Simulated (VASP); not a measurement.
These are PBE GGA with D4 dispersion, VASP's PBE PAW potentials (set 64) (plane waves; VASP) values and carry that method's errors.

The input files of a VASP run:

File POSCAR:
```
Yb
1
    0.0000000000     2.7400000000     2.7400000000
    2.7400000000     0.0000000000     2.7400000000
    2.7400000000     2.7400000000     0.0000000000
Yb
1
Direct
  0.0000000000   0.0000000000   0.0000000000
```

### KPOINTS
```
Automatic mesh
0
Gamma
10 10 10
0 0 0
```

**INCAR**
```
ALGO  =  Normal
EDIFF  =  1E-6
EDIFFG  =  -0.01
ENCUT  =  520
GGA  =  PE
IBRION  =  2
ISIF  =  3
ISMEAR  =  1
IVDW  =  13
LASPH  =  .TRUE.
LCHARG  =  .FALSE.
LMAXMIX  =  6
LREAL  =  .FALSE.
LWAVE  =  .FALSE.
NELM  =  100
NSW  =  60
PREC  =  Accurate
SIGMA  =  0.1
SYSTEM  =  Yb
```

POTCAR, in this order: Yb_2 (PBE.64 set). Program: vasp_std.

What VASP printed:

File OSZICAR:
```
       N       E                     dE             d eps       ncg     rms          rms(c)
DAV:   1     0.285792328586E+01    0.28579E+01   -0.44208E+03   792   0.856E+02
DAV:   2    -0.141442459495E+01   -0.42723E+01   -0.42705E+01   896   0.506E+01
DAV:   3    -0.144908458640E+01   -0.34660E-01   -0.34551E-01  1064   0.530E+00
DAV:   4    -0.144918558285E+01   -0.10100E-03   -0.10100E-03   984   0.230E-01
DAV:   5    -0.144918587732E+01   -0.29447E-06   -0.29460E-06  1096   0.962E-03    0.753E+00
DAV:   6    -0.145770111785E+01   -0.85152E-02   -0.11763E-03   928   0.323E-01    0.451E+00
DAV:   7    -0.146257863795E+01   -0.48775E-02   -0.25597E-03   968   0.502E-01    0.517E-02
DAV:   8    -0.146259257597E+01   -0.13938E-04   -0.60520E-05   880   0.765E-02    0.154E-02
DAV:   9    -0.146259555054E+01   -0.29746E-05   -0.64716E-06  1056   0.258E-02    0.353E-03
DAV:  10    -0.146259454491E+01    0.10056E-05   -0.24962E-06   784   0.125E-02    0.284E-03
DAV:  11    -0.146259460822E+01   -0.63316E-07   -0.79208E-08   416   0.259E-03
   1 F= -.16303278E+01 E0= -.16301262E+01  d E =-.163033E+01
       N       E                     dE             d eps       ncg     rms          rms(c)
DAV:   1    -0.151057706135E+01   -0.47983E-01   -0.83711E-01   752   0.768E+00    0.939E-01
DAV:   2    -0.147908497118E+01    0.31492E-01   -0.25835E-02   768   0.146E+00    0.544E-01
DAV:   3    -0.146441789960E+01    0.14667E-01   -0.35973E-02   840   0.156E+00    0.222E-01
DAV:   4    -0.146434396886E+01    0.73931E-04   -0.50343E-04   768   0.218E-01    0.970E-02
DAV:   5    -0.146433048761E+01    0.13481E-04   -0.52384E-05   984   0.454E-02    0.118E-02
DAV:   6    -0.146433112574E+01   -0.63813E-06   -0.62145E-07   728   0.719E-03
   2 F= -.16387829E+01 E0= -.16386703E+01  d E =-.845509E-02
       N       E                     dE             d eps       ncg     rms          rms(c)
DAV:   1    -0.148861035044E+01   -0.24280E-01   -0.49168E-01   752   0.591E+00    0.718E-01
DAV:   2    -0.147012602186E+01    0.18484E-01   -0.15126E-02   768   0.113E+00    0.418E-01
DAV:   3    -0.146154528492E+01    0.85807E-02   -0.21192E-02   840   0.120E+00    0.176E-01
DAV:   4    -0.146150750966E+01    0.37775E-04   -0.36862E-04   760   0.179E-01    0.544E-02
DAV:   5    -0.146149740626E+01    0.10103E-04   -0.35149E-05   936   0.438E-02    0.880E-03
DAV:   6    -0.146149770380E+01   -0.29754E-06   -0.53179E-07   656   0.728E-03
   3 F= -.16412929E+01 E0= -.16411730E+01  d E =-.109650E-01
       N       E                     dE             d eps       ncg     rms          rms(c)
DAV:   1    -0.146145848656E+01    0.38920E-04   -0.16121E-02   752   0.108E+00    0.129E-01
DAV:   2    -0.146085802668E+01    0.60046E-03   -0.49291E-04   768   0.205E-01    0.753E-02
DAV:   3    -0.146057810780E+01    0.27992E-03   -0.69466E-04   864   0.216E-01    0.321E-02
DAV:   4    -0.146057819238E+01   -0.84579E-07   -0.11018E-05   760   0.314E-02    0.116E-02
DAV:   5    -0.146057848890E+01   -0.29652E-06   -0.10679E-06   904   0.724E-03
   4 F= -.16413569E+01 E0= -.16412263E+01  d E =-.110291E-01
```

**OUTCAR**
```
------------------------ aborting loop because EDIFF is reached ----------------------------------------
  Edisp (eV):   -0.18078
  FORCE on cell =-STRESS in cart. coord.  units (eV):
  Direction    XX          YY          ZZ          XY          YZ          ZX
  --------------------------------------------------------------------------------------
  Total       0.00010     0.00010     0.00010     0.00000    -0.00000     0.00000
  in kB       0.00422     0.00422     0.00422     0.00000    -0.00000     0.00000
  external pressure =        0.00 kB  Pullay stress =        0.00 kB
  volume of cell :       38.10
      direct lattice vectors                 reciprocal lattice vectors
     0.000000000  2.670802656  2.670802656    -0.187209639  0.187209639  0.187209639
     2.670802656  0.000000000  2.670802656     0.187209639 -0.187209639  0.187209639
     2.670802656  2.670802656 -0.000000000     0.187209639  0.187209639 -0.187209639
 POSITION                                       TOTAL-FORCE (eV/Angst)
 -----------------------------------------------------------------------------------
      0.00000      0.00000      0.00000         0.000000      0.000000      0.000000
 -----------------------------------------------------------------------------------
    total drift:                               -0.000000     -0.000000     -0.000000
  FREE ENERGIE OF THE ION-ELECTRON SYSTEM (eV)
  ---------------------------------------------------
  free  energy   TOTEN  =        -1.6413569433 eV

  energy  without entropy=       -1.6409650970  energy(sigma->0) =       -1.64122633

 reached required accuracy - stopping structural energy minimisation
```
(Selected blocks of OUTCAR.)

### CONTCAR
```
Yb
   1.00000000000000
     0.0000000000000000    2.6708026564461536    2.6708026564461536
     2.6708026564461536    0.0000000000000000    2.6708026564461536
     2.6708026564461536    2.6708026564461536   -0.0000000000000000
  Yb
     1
Direct
     0.0000000000000000    0.0000000000000000    0.0000000000000000
```

**OUTCAR**
```
 val. band max:        1.6012397748   @ k =  -0.3000   0.4000   0.2000

 cond. band min:       1.7278473561   @ k =  -0.4000   0.2000   0.1000


 Fermi energy:         1.6168789155

 k-point     1 :       0.0000    0.0000    0.0000
  band No.  band energies     occupation
      1     -21.4223      2.00000
      2     -21.4223      2.00000
      3     -21.4223      2.00000
      4      -3.4225      2.00000
      5       4.6907      0.00000
      6       4.6907      0.00000
      7       4.6907      0.00000
      8       6.7954      0.00000

 k-point     2 :       0.1000    0.0000    0.0000
  band No.  band energies     occupation
      1     -21.4530      2.00000
      2     -21.4263      2.00000
      3     -21.4263      2.00000
      4      -3.2005      2.00000
      5       4.3454      0.00000
      6       4.7934      0.00000
      7       4.7934      0.00000
      8       6.6438      0.00000

 k-point     3 :       0.2000    0.0000    0.0000
  band No.  band energies     occupation
      1     -21.5321      2.00000
      2     -21.4369      2.00000
      3     -21.4369      2.00000
      4      -2.5689      2.00000
      5       3.6135     -0.00000
      6       4.9317      0.00000
      7       4.9317      0.00000
      8       6.5334      0.00000

 k-point     4 :       0.3000    0.0000    0.0000
  band No.  band energies     occupation
      1     -21.6278      2.00000
      2     -21.4500      2.00000
      3     -21.4500      2.00000
      4      -1.6385      2.00000
      5       2.8530     -0.00000
      6       4.7860      0.00000
      7       4.7860      0.00000
      8       7.0077      0.00000

 k-point     5 :       0.4000    0.0000    0.0000
  band No.  band energies     occupation
      1     -21.7034      2.00000
      2     -21.4605      2.00000
      3     -21.4605      2.00000
      4      -0.6401      2.00000
      5       2.1928     -0.00000
      6       4.5488      0.00000
      7       4.5488      0.00000
...
```

The 4f electrons are frozen in the core of the lanthanide potential, so the 4f levels are missing from the bands. In divalent Yb this shell is full and carries no moment. The run gives a metal, so the printed val. band max and cond. band min don't bound a gap. Energy and stress use the plane-wave basis of the starting cell.

The crystal is elemental Yb in the fcc structure. This run relaxes it. Symmetry was kept, so distortions that lower it aren't found.
